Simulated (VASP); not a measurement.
Method: PBE GGA with D3 dispersion (Becke-Johnson damping), VASP's PBE PAW potentials (set 64) (plane waves; VASP).

The input files of a VASP run:

### INCAR
```
LWAVE = .FALSE.
ALGO = Normal   # blocked Davidson
SYSTEM = WS2 on Au
GGA = PE   # PBE
LCHARG = .FALSE.
LORBIT = 11   # lm-projected
DIPOL = 0.5 0.5 0.5
NELM = 100   # most electronic steps
SIGMA = 0.1   # width (eV)
IDIPOL = 3
LVHAR = .TRUE.
SYMPREC = 1E-4
LASPH = .TRUE.
LDIPOL = .TRUE.
LMAXMIX = 6   # l cut-off of mixed one-centre charges
IVDW = 12   # D3, Becke-Johnson
LREAL = Auto
PREC = Normal
ENCUT = 350   # plane-wave cut-off (eV)
EDIFF = 1E-6   # SCF stop (eV)
NELMIN = 4
ISMEAR = 1   # Methfessel-Paxton
```

File POSCAR:
```
WS2 on Au
28.1206870
  0.2963696086   0.0000000000   0.0000000000
 -0.1481847865   0.2566636085   0.0000000000
  0.0000000000   0.0000000000   1.0000000000
Au W S
36 7 14
Cart
 -0.1481243492   0.2566470246   0.2538292885
  0.0493948873   0.0285181502   0.3471635077
  0.0000315659   0.0572225862   0.4384477137
  0.2961968990   0.0001244930   0.5278108750
 -0.0493108058   0.0855372361   0.2542766636
  0.0000135656   0.1140463501   0.3466448134
 -0.0495533183   0.1426933576   0.4361126382
  0.2468011763   0.0854934605   0.5267898505
 -0.0988170357   0.1711905751   0.2542766636
 -0.0494264686   0.1997365196   0.3466041397
 -0.0989670123   0.2280796489   0.4384477137
 -0.0986503117   0.1709893518   0.5267898505
  0.0987739142   0.0000606323   0.2538292885
  0.1481554418   0.0285195343   0.3466448134
  0.0989353219   0.0569158241   0.4384477137
 -0.0494164751   0.2564517911   0.5278108750
  0.0493503105   0.0855104024   0.2538292885
  0.0987112195   0.1139907596   0.3466041397
  0.0494162849   0.1425585186   0.4364683577
  0.0495890603   0.0856417751   0.5278108750
  0.0000635191   0.1710955760   0.2547055353
  0.0493950474   0.1996273081   0.3468095622
 -0.0000390377   0.2281430506   0.4364683577
  0.0001717839   0.1707473961   0.5255108116
  0.0493514613   0.2566152722   0.2547055353
  0.2470850296   0.0284907800   0.3466041397
  0.1977476267   0.0571222126   0.4361126382
  0.1971805828   0.0000319936   0.5255108116
  0.1481280134   0.0854902480   0.2542766636
  0.1975798458   0.1140726008   0.3459116742
  0.1481753239   0.1424027456   0.4361126382
  0.1482189159   0.0857352469   0.5267898505
  0.0987698653   0.1711710761   0.2547055353
  0.1482007731   0.1996521748   0.3466448134
  0.0988073022   0.2281803552   0.4364683577
  0.0990172656   0.1714389261   0.5255108116
  0.1131433739   0.0408668789   0.6793716388
  0.0916979892   0.1509426018   0.6790983380
  0.2185905583   0.0039414777   0.6790983380
  0.1975798458   0.1140726008   0.6792392254
 -0.1199698335   0.2237995866   0.6793716388
  0.0068263351   0.0775515937   0.6793716388
 -0.0139189151   0.1873342363   0.6790983380
  0.0703517812   0.0898891250   0.7351487040
  0.0705857203   0.0896758424   0.6239319575
  0.0493950474   0.1996273081   0.7348266893
  0.0493950474   0.1996273081   0.6226758527
  0.1764212084   0.0529698179   0.7353231941
  0.1763904766   0.0531878831   0.6231833100
  0.1552424550   0.1629481627   0.7353231941
  0.1554466709   0.1628657446   0.6231833100
  0.2821372268   0.0159818615   0.7351487040
  0.2822049654   0.0162911000   0.6239319575
 -0.0352938829   0.1263000786   0.7353231941
 -0.0354673670   0.1261644315   0.6231833100
 -0.0561195239   0.2363470727   0.7351487040
 -0.0564212016   0.2362511168   0.6239319575
```

File KPOINTS:
```
Regular mesh
0
gamma
  4 4 1
```

POTCAR, in this order: Au W S (PBE.64 set). Program: vasp_std. Read from the step before: WAVECAR.

The run wrote:

File OSZICAR:
```
       N       E                     dE             d eps       ncg     rms          rms(c)
DAV:   1    -0.274880922219E+03   -0.27488E+03   -0.71988E-04  4000   0.258E-01    0.113E-01
DAV:   2    -0.274889044685E+03   -0.81225E-02   -0.12047E-02  3872   0.105E+00    0.379E-01
DAV:   3    -0.274880058948E+03    0.89857E-02   -0.62645E-03  3904   0.832E-01    0.167E-02
DAV:   4    -0.274880103772E+03   -0.44825E-04   -0.30337E-04  2784   0.309E-02    0.125E-02
DAV:   5    -0.274880105740E+03   -0.19675E-05   -0.24194E-05  2872   0.901E-03    0.907E-03
DAV:   6    -0.274880105550E+03    0.19024E-06   -0.14485E-06  1792   0.298E-03
   1 F= -.30388841E+03 E0= -.30388069E+03  d E =-.231529E-01
```

**OUTCAR**
```
------------------------ aborting loop because EDIFF is reached ----------------------------------------
 Edisp (eV)  -29.00830
  FORCE on cell =-STRESS in cart. coord.  units (eV):
  Direction    XX          YY          ZZ          XY          YZ          ZX
  --------------------------------------------------------------------------------------
  Total      14.00658    14.00658     8.43398     0.00000    -0.00000    -0.00000
  in kB      13.26682    13.26682     7.98854     0.00000    -0.00000    -0.00000
  external pressure =       11.51 kB  Pullay stress =        0.00 kB
  volume of cell :     1691.51
      direct lattice vectors                 reciprocal lattice vectors
     8.334117000  0.000000000  0.000000000     0.119988716  0.069275510  0.000000000
    -4.167058000  7.217557000  0.000000000     0.000000000  0.138551036  0.000000000
     0.000000000  0.000000000 28.120687000     0.000000000  0.000000000  0.035561009
 POSITION                                       TOTAL-FORCE (eV/Angst)
 -----------------------------------------------------------------------------------
     -4.16536      7.21709      7.13785         0.000480      0.011331     -0.019845
      1.38902      0.80195      9.76248        -0.000000      0.000000      0.054082
      0.00089      1.60914     12.32945         0.032937     -0.025235     -0.209407
      8.32926      0.00350     14.84240        -0.038159      0.002671      0.065589
     -1.38665      2.40537      7.15043        -0.014700     -0.001139     -0.023647
      0.00038      3.20706      9.74789         0.002455     -0.041237      0.007364
     -1.39347      4.01264     12.26379        -0.000423     -0.012223     -0.145153
      6.94022      2.40413     14.81369        -0.012376      0.017395      0.016291
     -2.77880      4.81400      7.15043         0.008337     -0.012161     -0.023647
     -1.38991      5.61673      9.74675        -0.031696      0.021993      0.005780
     -2.78302      6.41376     12.32945         0.005386      0.041141     -0.209407
     -2.77411      4.80834     14.81369        -0.008877     -0.019416      0.016291
      2.77759      0.00171      7.13785        -0.010053     -0.005249     -0.019845
      4.16623      0.80199      9.74789        -0.036940      0.018492      0.007364
      2.78213      1.60051     12.32945        -0.038322     -0.015907     -0.209407
     -1.38963      7.21160     14.84240         0.016766     -0.034382      0.065589
      1.38776      2.40461      7.13785         0.009572     -0.006081     -0.019845
      2.77583      3.20550      9.74675        -0.003199     -0.038446      0.005780
      1.38962      4.00884     12.27379        -0.001640     -0.043261     -0.155317
      1.39448      2.40831     14.84240         0.021393      0.031711      0.065589
      0.00179      4.81133      7.16249        -0.024942     -0.005095     -0.027259
      1.38902      5.61366      9.75252        -0.000000     -0.000000     -0.021742
     -0.00110      6.41554     12.27379        -0.036645      0.023051     -0.155317
      0.00483      4.80153     14.77773        -0.005474      0.017568      0.003578
      1.38780      7.21620      7.16249         0.008058      0.024148     -0.027259
      6.94820      0.80118      9.74675         0.034895      0.016453      0.005780
      5.56080      1.60632     12.26379        -0.010374      0.006478     -0.145153
      5.54485      0.00090     14.77773         0.017951     -0.004044      0.003578
      4.16546      2.40404      7.15043         0.006363      0.013300     -0.023647
      5.55608      3.20780      9.72727        -0.000000      0.000000     -0.006191
      4.16679      4.00446     12.26379         0.010797      0.005745     -0.145153
      4.16802      2.41093     14.81369         0.021253      0.002020      0.016291
      2.77748      4.81345      7.16249         0.016884     -0.019053     -0.027259
      4.16751      5.61436      9.74789         0.034485      0.022745      0.007364
      2.77853      6.41659     12.27379         0.038285      0.020210     -0.155317
      2.78443      4.82098     14.77773        -0.012477     -0.013524      0.003578
      3.18167      1.14920     19.10440        -0.079507      0.018316      0.058009
      2.57861      4.24461     19.09671         0.070480     -0.025384      0.056635
      6.14692      0.11084     19.09671        -0.013257      0.073730      0.056635
      5.55608      3.20780     19.10067        -0.000000     -0.000000      0.077327
     -3.37363      6.29340     19.10440         0.055616      0.059697      0.058009
      0.19196      2.18080     19.10440         0.023891     -0.078013      0.058009
     -0.39141      5.26797     19.09671        -0.057223     -0.048346      0.056635
      1.97834      2.52774     20.67289         0.063742     -0.035933      0.119654
      1.98492      2.52175     17.54540        -0.120803     -0.049133     -0.106895
      1.38902      5.61366     20.66383        -0.000000      0.000000      0.238839
      1.38902      5.61366     17.51007        -0.000000     -0.000000      0.196780
      4.96109      1.48955     20.67779         0.053974     -0.014334      0.076988
      4.96022      1.49568     17.52434        -0.059346      0.012662      0.097937
      4.36552      4.58221     20.67779        -0.039400     -0.039576      0.076988
      4.37127      4.57990     17.52434         0.040639      0.045065      0.097937
      7.93389      0.44942     20.67289        -0.000752      0.073169      0.119654
      7.93580      0.45812     17.54540         0.102951     -0.080052     -0.106895
     -0.99249      3.55164     20.67779        -0.014574      0.053910      0.076988
     -0.99737      3.54783     17.52434         0.018708     -0.057726      0.097937
     -1.57812      6.64624     20.67289        -0.062990     -0.037236      0.119654
     -1.58660      6.64354     17.54540         0.017851      0.129184     -0.106895
 -----------------------------------------------------------------------------------
    total drift:                               -0.026700     -0.010204      0.005249
  FREE ENERGIE OF THE ION-ELECTRON SYSTEM (eV)
  ---------------------------------------------------
  free  energy   TOTEN  =      -303.8884089665 eV

  energy  without entropy=     -303.8652560407  energy(sigma->0) =     -303.88069132

 total charge

# of ion       s       p       d       tot
------------------------------------------
    1        0.585   0.299   8.751   9.634
    2        0.559   0.345   8.765   9.670
    3        0.554   0.359   8.769   9.682
    4        0.577   0.340   8.756   9.673
    5        0.583   0.301   8.751   9.635
    6        0.558   0.351   8.766   9.675
    7        0.559   0.360   8.769   9.688
    8        0.586   0.326   8.761   9.673
    9        0.583   0.301   8.751   9.635
   10        0.557   0.351   8.766   9.674
   11        0.554   0.359   8.769   9.682
   12        0.586   0.326   8.761   9.673
   13        0.585   0.299   8.751   9.634
   14        0.558   0.351   8.766   9.675
   15        0.554   0.359   8.769   9.682
   16        0.577   0.340   8.756   9.673
   17        0.585   0.299   8.751   9.634
   18        0.557   0.351   8.766   9.674
   19        0.558   0.361   8.769   9.688
   20        0.577   0.340   8.756   9.673
   21        0.583   0.302   8.751   9.636
   22        0.557   0.354   8.767   9.678
   23        0.558   0.361   8.769   9.688
   24        0.587   0.322   8.764   9.673
   25        0.583   0.302   8.751   9.636
   26        0.557   0.351   8.766   9.674
...
```
(Selected blocks of OUTCAR.)

OUTCAR:
```
 val. band max:        2.8232450926   @ k =   0.2500  -0.0000   0.0000

 cond. band min:       2.8483822500   @ k =   0.2500   0.2500   0.0000


 Fermi energy:         2.8257476799

 k-point     1 :       0.0000    0.0000    0.0000
  band No.  band energies     occupation
      1     -13.1483      2.00000
      2     -11.5896      2.00000
      3     -11.4097      2.00000
      4     -11.4095      2.00000
      5     -11.3688      2.00000
      6     -11.3231      2.00000
      7     -11.3231      2.00000
      8     -11.3201      2.00000
      9     -10.8073      2.00000
     10     -10.8072      2.00000
     11     -10.8049      2.00000
     12     -10.7967      2.00000
     13     -10.7889      2.00000
     14     -10.7889      2.00000
     15      -6.8676      2.00000
     16      -5.9727      2.00000
     17      -5.3357      2.00000
     18      -4.8726      2.00000
     19      -4.7226      2.00000
     20      -4.5331      2.00000
     21      -4.5330      2.00000
     22      -4.5311      2.00000
     23      -4.5266      2.00000
     24      -4.5249      2.00000
     25      -4.5248      2.00000
     26      -4.2513      2.00000
     27      -4.2498      2.00000
     28      -4.2497      2.00000
     29      -4.2362      2.00000
     30      -4.2362      2.00000
     31      -4.2283      2.00000
     32      -4.1422      2.00000
     33      -4.1422      2.00000
     34      -4.1420      2.00000
     35      -4.1293      2.00000
     36      -4.1293      2.00000
     37      -4.1226      2.00000
     38      -3.9185      2.00000
     39      -3.9036      2.00000
     40      -3.9036      2.00000
     41      -3.8973      2.00000
     42      -3.8973      2.00000
     43      -3.8783      2.00000
     44      -3.5403      2.00000
     45      -3.5403      2.00000
     46      -3.5373      2.00000
     47      -3.5292      2.00000
     48      -3.5264      2.00000
     49      -3.5264      2.00000
     50      -3.4355      2.00000
     51      -3.4328      2.00000
...
```

This is a static run, converged electronically, on a geometry that is not fully relaxed: forces reach 0.24 eV/Å. The stack is a metal, so the small gap between the printed band edges comes from the coarse k-mesh.  Unless said otherwise, spin-orbit coupling is left out, though it shifts the bands of the heavy elements here.

The cell is a stack of two materials on one in-plane lattice. The gold is compressed in plane to fit the WS2, with neighbours about 2.78 Å apart, so its levels and stress are not those of unstrained gold.
